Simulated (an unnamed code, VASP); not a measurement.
# AlAs: VASP beside the unnamed code, part 2 of 2

Aim: how closely do two programs agree when they are given the same cell, functional and k mesh? The cell is taken from a series of runs on this material, whose earlier steps may have relaxed, scaled, displaced or heated it; both programs get it as it stands.

VASP 6.6.1 and the unnamed code.

So far. Step 2 (unnamed code: single point, HSE06): The run ends at a pressure of 5.72 GPa.

## 3. VASP: single point, HSE06

Level of this step: HSE06; plane waves and PAW (As, Al) (VASP).

The same cell, functional, mesh and smearing now go to VASP, with its own data sets.

Lines of VASP's logs that name or quote its potential files are left out.

The run reads the wave functions of an earlier VASP run, which isn't shown here.

Input file INCAR:

```
SYSTEM = AlAs
PREC = Accurate
ENCUT = 400
EDIFF = 1E-06
NELM = 100
ISMEAR = -1
SIGMA = 0.02
LREAL = .FALSE.
ALGO = Normal
LHFCALC = .TRUE.
AEXX = 0.25
GGA = PE
HFSCREEN = 0.208
LASPH = .TRUE.
NBANDS = 10
PRECFOCK = Fast
LORBIT = 11
LWAVE = .FALSE.
LCHARG = .FALSE.
KPAR = 8
ISIF = 2
```

Input file POSCAR:

```
AlAs
1.0
    0.0000000000      2.7793144992      2.7793144992
    2.7793144992      0.0000000000      2.7793144992
    2.7793144992      2.7793144992      0.0000000000
As Al
1 1
Direct
    0.7500000000      0.7500000000      0.7500000000
    0.0000000000      0.0000000000      0.0000000000
```

Input file KPOINTS:

```
Automatic mesh
0
Gamma
6 6 6
0 0 0
```

PAW data sets: As and Al (PBE family, release 64).

The run is started by

```
$ mpirun -np 8 vasp_std
```

Numbers of over 12 decimals in the logs are rounded to 6 here.

Log:

```text
[banner, memory and clock lines left out]
running    8 mpi-ranks, on    1 nodes
 distrk:  each k-point on    1 cores,    8 groups
 distr:  one band on    1 cores,    1 groups

 POSCAR found type information on POSCAR AsAl
 POSCAR found :  2 types and       2 ions
|                                                                             |
|           W    W    AA    RRRRR   N    N  II  N    N   GGGG   !!!           |
|           W    W   A  A   R    R  NN   N  II  NN   N  G    G  !!!           |
|           W    W  A    A  R    R  N N  N  II  N N  N  G       !!!           |
|           W WW W  AAAAAA  RRRRR   N  N N  II  N  N N  G  GGG   !            |
|           WW  WW  A    A  R   R   N   NN  II  N   NN  G    G                |
|           W    W  A    A  R    R  N    N  II  N    N   GGGG   !!!           |
|                                                                             |
|     For optimal performance we recommend to set                             |
|       NCORE = 2 up to number-of-cores-per-socket                            |
|     NCORE specifies how many cores store one orbital (NPAR=cpu/NCORE).      |
|     This setting can greatly improve the performance of VASP for DFT.       |
|     The default, NCORE=1 might be grossly inefficient on modern             |
|     multi-core architectures or massively parallel machines. Do your        |
|     Unfortunately you need to use the default for GW and RPA                |
|     calculations (for HF NCORE is supported but not extensively tested      |
|     yet).                                                                   |
|                                                                             |

 LDA part: xc-table for (Slater+PW92), standard interpolation
 found WAVECAR, reading the header
 POSCAR, INCAR and KPOINTS ok, starting setup
 FFT: planning ... GRIDC
 FFT: planning ... GRID_SOFT
 FFT: planning ... GRID
 reading WAVECAR
 the WAVECAR file was read successfully
 initial charge from wavefunction
 entering main loop
       N       E                     dE             d eps       ncg     rms          rms(c)
DAV:   1    -0.109167002457E+02   -0.10917E+02   -0.72217E-01   402   0.508E+00    0.910E+00
DAV:   2    -0.109200362948E+02   -0.33360E-02   -0.83223E-03   364   0.612E-01    0.592E+00
DAV:   3    -0.109191478309E+02    0.88846E-03   -0.35486E-04   380   0.124E-01    0.359E+00
DAV:   4    -0.109188128463E+02    0.33498E-03   -0.10509E-04   356   0.556E-02    0.209E+00
DAV:   5    -0.109186998498E+02    0.11300E-03   -0.34227E-05   354   0.325E-02    0.120E+00
DAV:   6    -0.109186611951E+02    0.38655E-04   -0.10110E-05   348   0.187E-02    0.687E-01
DAV:   7    -0.109186489551E+02    0.12240E-04   -0.31333E-06   340   0.108E-02    0.393E-01
DAV:   8    -0.109186448470E+02    0.41082E-05   -0.10474E-06   216   0.666E-03    0.229E-01
DAV:   9    -0.109186438840E+02    0.96296E-06   -0.56879E-07   186   0.509E-03
   1 F= -.10918644E+02 E0= -.10918644E+02  d E =-.950861E-12
```

Parts of OUTCAR (step 3):

```text
ion  position               nearest neighbor table
   1  0.750  0.750  0.750-   2 2.41   2 2.41   2 2.41   2 2.41
   2  0.000  0.000  0.000-   1 2.41   1 2.41   1 2.41   1 2.41

  LATTYP: Found a face centered cubic cell.
 ALAT       =     5.5586289984

 Subroutine GETGRP returns: Found 24 space group operations
 (whereof 24 operations were pure point group operations)

The static configuration has the point symmetry T_d .

 Found     16 irreducible k-points:

   k-points           NKPTS =     16   k-points in BZ     NKDIM =    216   number of bands    NBANDS=     10

   dimension x,y,z NGX =    28 NGY =   28 NGZ =   28
   dimension x,y,z NGXF=    56 NGYF=   56 NGZF=   56

   ENCUT  =  400.0 eV  29.40 Ry    5.42 a.u.   6.41  6.41  6.41*2*pi/ulx,y,z

   NELECT =       8.0000    total number of electrons

 k-points in reciprocal lattice and weights: Automatic mesh
   0.00000000  0.00000000  0.00000000       0.005
   0.16666667  0.00000000  0.00000000       0.037
   0.33333333  0.00000000  0.00000000       0.037
   0.50000000  0.00000000  0.00000000       0.019
   0.16666667  0.16666667  0.00000000       0.028
   0.33333333  0.16666667  0.00000000       0.111
   0.50000000  0.16666667  0.00000000       0.111
  -0.33333333  0.16666667  0.00000000       0.111
  -0.16666667  0.16666667  0.00000000       0.056
[...]
-0.33333333  0.33333333  0.16666667       0.111
  -0.33333333  0.50000000  0.16666667       0.056

  exchange ACFDT corr.  =         0.00000000  see jH, gK, PRB 81, 115126

 average (electrostatic) potential at core
       1 -45.3531       2 -71.7291

 E-fermi :   4.3681

 k-point     1 :       0.0000    0.0000    0.0000
  band No.  band energies     occupation
      1      -9.5231      2.00000
      2       3.9005      2.00000
      3       3.9005      2.00000
      4       3.9005      2.00000
      5       7.3150      0.00000
      6       9.1541      0.00000
      7       9.1541      0.00000
      8       9.1541      0.00000
      9      14.1164      0.00000
    ...

 k-point     2 :       0.1667    0.0000    0.0000
  band No.  band energies     occupation
      1      -9.2017      2.00000
      2       1.6457      2.00000
      3       3.6034      2.00000
      4       3.6034      2.00000
      5       7.8813      0.00000
      6       9.6436      0.00000
      7       9.6436      0.00000
      8      10.3076      0.00000
      9      13.2287      0.00000
    ...

 k-point     3 :       0.3333    0.0000    0.0000
  band No.  band energies     occupation
      1      -8.3752      2.00000
      2      -1.1817      2.00000
      3       3.1439      2.00000
      4       3.1439      2.00000
      5       7.3030      0.00000
      6       9.7287      0.00000
      7       9.7287      0.00000
      8      12.6822      0.00000
      9      14.1941      0.00000
    ...

  Total        1.4729567      1.4729567      1.4729567      0.0000000      0.0000000      0.0000000
  in kB       54.9613615     54.9613615     54.9613615      0.0000000      0.0000000      0.0000000
  external PRESSURE =      54.9613615 kB  Pullay stress =       0.0000000 kB

  energy-cutoff  :      400.00
  volume of cell :       42.94
      direct lattice vectors                 reciprocal lattice vectors
     0.000000000  2.779314499  2.779314499    -0.179900476  0.179900476  0.179900476
     2.779314499  0.000000000  2.779314499     0.179900476 -0.179900476  0.179900476
     2.779314499  2.779314499  0.000000000     0.179900476  0.179900476 -0.179900476

 POSITION                                       TOTAL-FORCE (eV/Angst)
 -----------------------------------------------------------------------------------
      4.16897      4.16897      4.16897         0.000000      0.000000      0.000000
      0.00000      0.00000      0.00000        -0.000000     -0.000000     -0.000000
 -----------------------------------------------------------------------------------
    total drift:                               -0.000000      0.000000      0.000000

  FREE ENERGIE OF THE ION-ELECTRON SYSTEM (eV)
  ---------------------------------------------------
  free  energy   TOTEN  =       -10.9186438840 eV

  energy  without entropy=      -10.9186438840  energy(sigma->0) =      -10.91864388

 total charge
# of ion       s       p       d       tot
------------------------------------------
    1        1.206   1.776   0.028   3.010
    2        0.461   0.407   0.000   0.868
--------------------------------------------------
tot          1.667   2.183   0.028   3.878

[... 3 further parts left out ...]
```

The run ends at a pressure of 5.50 GPa.

## 4. Comparison

Known differences besides the potentials themselves: exact exchange at q = 0 is treated differently, which shows on coarse meshes; VASP keeps PBE cores, the unnamed code makes them for the functional; the data sets hold 18 valence electrons in the unnamed code (on its PAW soft_1 files) and 8 in VASP; the cutoff is 600 eV in the unnamed code and 400 eV in VASP; VASP takes a coarser grid for exact exchange (PRECFOCK = Fast). Total energies have different zeros and are not compared.

The two programs side by side:

| quantity | unnamed code | VASP | difference |
| --- | --- | --- | --- |
| pressure (GPa) | 5.72 | 5.50 | +0.23 |
| gap on the k mesh (eV) | 1.984 | 1.992 | -0.007 |

A gap on the mesh is an upper bound, since the band edges may lie between its points.

## 5. Results

| Quantity | Value |
| --- | --- |
| difference in gap on the k mesh (single point, HSE06) | -0.0072 eV |

**Reading.** The difference in gap on the k mesh is -0.0072 eV (single point, HSE06), within the 0.08 eV picked in this series as the mark of a large difference. The data sets hold unlike numbers of valence electrons (18 in the unnamed code and 8 in VASP), so part of the differences may come from the potentials. How closely two codes agree says nothing of how well the functional describes the real material.

[Lines on the potential files, build, host, timing and source positions are cut from VASP's logs without a mark.]

[Logs are printed without paths, hosts, clocks, repeated set-up lines and the standing remarks that a program may print on its own settings, such as how far it seeks lower states.]

[Hosts, paths, dates, database ids (printed as entryN), source tags and the programs' standing remarks are cut or masked in the printed files.]

[VASP runs that did not converge can be left out without a line of their own.]
